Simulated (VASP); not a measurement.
```
CELL_PARAMETERS angstrom
      0.00000     3.03189     3.03189
      3.03189     0.00000     3.03189
      3.03189     3.03189     0.00000
ATOMIC_POSITIONS crystal
  Hg 0.00000 0.00000 0.00000
  S  0.25000 0.25000 0.25000
```

Level of theory: PW91 GGA, VASP's PBE PAW potentials (set 64) (plane waves; VASP 6.6.1). Numerical set-up: 520 eV cut-off, 11×11×11 Γ-centred mesh, first-order Methfessel-Paxton smearing of 0.10 eV, potentials Hg S.

Question: Give the stress tensor in GPa (positive for a compressed cell).

Answer: 
```
-1.42   0.00   0.00
 0.00  -1.42   0.00
 0.00   0.00  -1.42
```
The pressure is its mean diagonal, -1.42 GPa.

The compound is HgS in the zinc blende structure, metacinnabar; cinnabar is the stable form. This cell is one point of a volume scan, at 1.03 of the reference volume.
